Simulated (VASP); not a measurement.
# BIrPd (P4/mmm) in VASP: relaxation of cell and atoms with PBE

Aim: the relaxation of cell and atoms of BIrPd with PBE.

All numbers are computed with VASP 6.6.1; they aren't measurements. Logs are shortened: lines on timing, memory, paths and dates and some standing lists are left out, and cuts for length are marked.

### Step 1. The cell of the first run

The structure is tetragonal, space group P4/mmm (No. 123). The conventional cell has a = 3.337 Å, b = 3.337 Å, c = 3.356 Å, α = 90.00°, β = 90.00°, γ = 90.00°. B (site symmetry 4/mmm) has 2 Pd at 1.68 Å within 2.2 Å. Within 2.2 Å of Pd (site symmetry 4/mmm) lie 2 B at 1.68 Å. Within 3.1 Å of Ir (site symmetry 4/mmm) lie 4 Pd at 2.36 Å and 8 B at 2.90 Å.

The cell was generated, and may not be a known phase.

### Step 2. Relaxation of cell and atoms, PBE

The input, INCAR:

```
PREC     = Accurate       # precision mode
ENCUT    = 500            # plane-wave cutoff, eV
EDIFF    = 1E-7           # SCF threshold, eV
ISMEAR   = 0              # smearing method
SIGMA    = 0.1            # smearing width, eV
LREAL    = False          # projectors in reciprocal space
LASPH    = True           # aspherical terms in the spheres
NELM     = 120            # most SCF steps
ALGO     = Normal         # electronic algorithm
ISIF     = 3              # what is computed and relaxed
LWAVE    = False          # write WAVECAR
LCHARG   = False          # write CHGCAR
GGA      = PE             # functional
IBRION   = 2              # ionic algorithm
NSW      = 90             # ionic steps
EDIFFG   = -0.04          # ionic threshold
GGA_COMPAT= False        
NELMIN   = 4
```

The input, KPOINTS:

```
regular mesh
0
Gamma
  6 6 6
```

The input, POSCAR:

```
BIrPd
1.0
    3.3368724200      0.0000000000      0.0000000000
    0.0000000000      3.3368724200      0.0000000000
    0.0000000000      0.0000000000      3.3563240600
B Pd Ir
1 1 1
Direct
    0.0000000000      0.0000000000      0.5000000000
    0.0000000000      0.0000000000      0.0000000000
    0.5000000000      0.5000000000      0.0000000000
```

Potentials or basis: VASP PAW PBE potentials, release 64 (B, Pd, Ir).

Launch:

```bash
cat potpaw_PBE.64/B/POTCAR potpaw_PBE.64/Pd/POTCAR potpaw_PBE.64/Ir/POTCAR > POTCAR
mpirun -np 1 vasp_std > vasp.out
```

OUTCAR:

```text
PREC = Accurate
   ENCUT = 500
   EDIFF = 1E-7
   ISMEAR = 0
   LREAL = False
   LASPH = True
   NELM = 120
   ISIF = 3
   GGA = PE
   IBRION = 2
   NSW = 90
   EDIFFG = -0.04
   NELMIN = 4

 ion  position               nearest neighbor table
   1  0.000  0.000  0.500-   2 1.68   2 1.68
   2  0.000  0.000  0.000-   1 1.68   1 1.68   3 2.36   3 2.36   3 2.36   3 2.36
   3  0.500  0.500  0.000-   2 2.36   2 2.36   2 2.36   2 2.36

  LATTYP: Found a simple tetragonal cell.
 ALAT       =     3.3368724200
 C/A-ratio  =     1.0058293029

  Lattice vectors:

 A1 = (   3.3368724200,   0.0000000000,   0.0000000000)
 A2 = (   0.0000000000,   3.3368724200,   0.0000000000)
 A3 = (   0.0000000000,   0.0000000000,   3.3563240600)

Analysis of symmetry for initial positions (statically):
=====================================================================
 Subroutine PRICEL returns:
 Original cell was already a primitive cell.

 Routine SETGRP: Setting up the symmetry group for a
 simple tetragonal supercell.

 Subroutine GETGRP returns: Found 16 space group operations
 (whereof 16 operations were pure point group operations)
 out of a pool of 16 trial point group operations.

The static configuration has the point symmetry D_4h.

Analysis of symmetry for dynamics (positions and initial velocities):
=====================================================================
 Subroutine PRICEL returns:
 Original cell was already a primitive cell.

 Routine SETGRP: Setting up the symmetry group for a
 simple tetragonal supercell.

 Subroutine GETGRP returns: Found 16 space group operations
 (whereof 16 operations were pure point group operations)
 out of a pool of 16 trial point group operations.

The dynamic configuration has the point symmetry D_4h.

 Subroutine INISYM returns: Found 16 space group operations
 (whereof 16 operations are pure point group operations),
 and found     1 'primitive' translations

----------------------------------------------------------------------------------------

                                     Primitive cell

  volume of cell :      37.3717

  direct lattice vectors                    reciprocal lattice vectors
     3.336872420  0.000000000  0.000000000     0.299681820  0.000000000  0.000000000
     0.000000000  3.336872420  0.000000000     0.000000000  0.299681820  0.000000000
     0.000000000  0.000000000  3.356324060     0.000000000  0.000000000  0.297945008

  length of vectors
     3.336872420  3.336872420  3.356324060     0.299681820  0.299681820  0.297945008

  position of ions in fractional coordinates (direct lattice)
     0.000000000  0.000000000  0.500000000
[... 111 lines left out ...]
 conjugate gradient relaxation of ions
 non-spin polarized calculation
 Gauss-broadening in eV      SIGMA  =   0.10
  energy-cutoff  :      500.00
  volume of cell :       37.37
 maximum number of plane-waves:       968
   NGX = 13   NGY = 13   NGZ = 13

--------------------------------------- Ionic step        1  -------------------------------------------

 number of electron      22.0000003 magnetization

 Free energy of the ion-electron system (eV)
  ---------------------------------------------------
  ext. energy  EPLUGINS =         0.00000000
  ---------------------------------------------------
  free energy    TOTEN  =       -11.86798456 eV

  energy without entropy =      -11.85303687  energy(sigma->0) =      -11.86051072

------------------------ aborting loop because EDIFF is reached ----------------------------------------

  FORCE on cell =-STRESS in cart. coord.  units (eV):
  Direction    XX          YY          ZZ          XY          YZ          ZX
  --------------------------------------------------------------------------------------
  -------------------------------------------------------------------------------------
  Total       18.3980281     18.3980281     30.8039798      0.0000000     -0.0000000      0.0000000
  in kB      788.7489065    788.7489065   1320.6092067      0.0000000     -0.0000000      0.0000000
  external PRESSURE =     966.0356732 kB  Pullay stress =       0.0000000 kB
[... 24 lines left out ...]
--------------------------------------- Ionic step        2  -------------------------------------------

 number of electron      22.0000001 magnetization

 E-fermi :   0.2735     XC(G=0):  -8.2486

 val. band max:        0.2725608916   @ k =   0.1667   0.1667   0.0000
 cond. band min:       0.2743787361   @ k =   0.5000   0.5000   0.0000
 fundamental gap:      0.0018178446
 Fermi energy:         0.2734989417

 k-point     1 :       0.0000    0.0000    0.0000
  band No.  band energies     occupation
      1      -5.7895      2.00000
      2      -2.9935      2.00000
      3      -2.2895      2.00000
      4      -2.1687      2.00000
      5      -1.5603      2.00000
      6      -1.5603      2.00000
      7      -0.0436      1.99999
      8       0.2786      0.94206
      9       0.2786      0.94206
     10       0.3173      0.53555
     11       0.3910      0.09668
     12       0.9661      0.00000
     13       1.0850      0.00000
     14       1.7765      0.00000
[... 482 lines left out ...]
  FREE ENERGIE OF THE ION-ELECTRON SYSTEM (eV)
  ---------------------------------------------------
  free  energy   TOTEN  =       -15.5122799337 eV

  energy  without entropy=      -15.4819055723  energy(sigma->0) =      -15.49709275

[... ionic steps 4 to 7 ...]

--------------------------------------- Ionic step        8  -------------------------------------------

 number of electron      21.9999983 magnetization

------------------------ aborting loop because EDIFF is reached ----------------------------------------
[... 69 lines left out ...]
--------------------------------------- Ionic step       10  -------------------------------------------

 number of electron      21.9999984 magnetization

 Free energy of the ion-electron system (eV)
  ---------------------------------------------------
  ext. energy  EPLUGINS =         0.00000000
  ---------------------------------------------------
  free energy    TOTEN  =       -15.58590729 eV

  energy without entropy =      -15.55750515  energy(sigma->0) =      -15.57170622

 E-fermi :   4.7394     XC(G=0): -10.9783

 val. band max:        4.7351245217   @ k =   0.1667   0.1667   0.5000
 cond. band min:       4.7498014451   @ k =   0.5000   0.0000   0.3333
 fundamental gap:      0.0146769234
 Fermi energy:         4.7393641228

 k-point     1 :       0.0000    0.0000    0.0000
  band No.  band energies     occupation
      1      -3.9405      2.00000
      2      -1.2483      2.00000
      3      -0.5833      2.00000
      4      -0.4910      2.00000
      5       1.0930      2.00000
      6       1.0930      2.00000
      7       3.5508      2.00000
      8       4.6160      1.91902
      9       4.7176      1.24178
     10       4.7176      1.24178
     11       5.2445      0.00000
     12       6.1740      0.00000
     13       6.1740      0.00000
     14       6.8972      0.00000
[... 445 lines left out ...]
  FREE ENERGIE OF THE ION-ELECTRON SYSTEM (eV)
  ---------------------------------------------------
  free  energy   TOTEN  =       -15.5859072874 eV

  energy  without entropy=      -15.5575051548  energy(sigma->0) =      -15.57170622

 reached required accuracy - stopping structural energy minimisation
```

OSZICAR:

```text
N       E                     dE             d eps       ncg     rms          rms(c)
DAV:   1     0.153667142170E+03    0.15367E+03   -0.10356E+04  1200   0.136E+03
DAV:   2    -0.713275209423E+01   -0.16080E+03   -0.15611E+03  1263   0.340E+02
DAV:   3    -0.135853960835E+02   -0.64526E+01   -0.63062E+01  1536   0.693E+01
[... 125 lines left out ...]
DAV:   4    -0.155859707326E+02    0.29746E-04   -0.99533E-04  1453   0.322E-01    0.824E-02
DAV:   5    -0.155859056972E+02    0.65035E-04   -0.28026E-04  1467   0.181E-01    0.367E-02
DAV:   6    -0.155859082855E+02   -0.25883E-05   -0.19948E-05  1252   0.379E-02    0.122E-02
DAV:   7    -0.155859072414E+02    0.10441E-05   -0.37003E-06  1377   0.167E-02    0.271E-03
DAV:   8    -0.155859072874E+02   -0.45969E-07   -0.51333E-07  1419   0.465E-03
  10 F= -.15585907E+02 E0= -.15571706E+02  d E =-.100840E-02
```

Run time: 3 min. Hardware: 1 thread of Intel Xeon (Emerald Rapids), shared host; peak memory 0.16 GiB.

What came out:

* Free energy: -15.5859 eV
* Relaxed volume: 17.55 Å³/atom
* Relaxed cell: a = 3.641 Å, b = 3.641 Å, c = 3.971 Å, α = 90.00°, β = 90.00°, γ = 90.00°
* Space group after relaxing (to 0.1 Å): P4/mmm (No. 123)
* Energy gained by relaxing: 1239.3 meV/atom
* Ionic steps: 10
* Pressure after relaxing: 0.0 GPa
* Band gap on the k mesh: zero (bands 11 and 12 overlap by 0.94 eV)

The path:
```csv
step,energy change (eV),largest force (eV/Å),pressure (GPa),volume (Å³)
1,0.0000,0.0000,96.60,37.37
2,0.4786,0.0000,-17.28,93.84
3,-3.6443,0.0000,-6.57,55.83
4,-3.6933,0.0000,-3.20,54.11
5,-3.7029,0.0000,-0.64,52.99
6,-3.7020,0.0000,-1.47,53.34
7,-3.7149,0.0000,-0.56,52.87
8,-3.7169,0.0000,-0.86,53.00
9,-3.7174,0.0000,0.63,52.40
10,-3.7179,0.0000,0.02,52.64
```

Final structure:
```
CELL_PARAMETERS angstrom
3.64075 0.00000 0.00000
0.00000 3.64075 0.00000
0.00000 0.00000 3.97150
ATOMIC_POSITIONS crystal
B 0.00000 0.00000 0.50000
Pd 0.00000 0.00000 0.00000
Ir 0.50000 0.50000 0.00000
```

Levels at points of the mesh, in eV from the Fermi level:
| k point | band 9 | band 10 | band 11 | band 12 | band 13 | band 14 |
| --- | --- | --- | --- | --- | --- | --- |
| (0.00, 0.00, 0.00) | -0.02 | -0.02 | 0.51 | 1.43 | 1.43 | 2.16 |
| (0.50, 0.00, 0.00) | -1.91 | -1.72 | -0.57 | -0.37 | 1.87 | 2.75 |
| (0.50, 0.50, 0.00) | -1.25 | -0.38 | 0.04 | 0.04 | 0.93 | 2.54 |
| (0.00, 0.00, 0.50) | -0.18 | 0.18 | 0.52 | 2.16 | 4.32 | 4.32 |
| (0.50, 0.00, 0.50) | -1.26 | -0.83 | -0.38 | -0.36 | 0.57 | 1.46 |
| (0.50, 0.50, 0.50) | -0.16 | -0.16 | 0.25 | 2.09 | 2.09 | 3.16 |

Caveat: the volume moved by over 15 % at a fixed basis, so the end points are rough; spin-orbit coupling is left out, which moves the levels of the heavy elements.
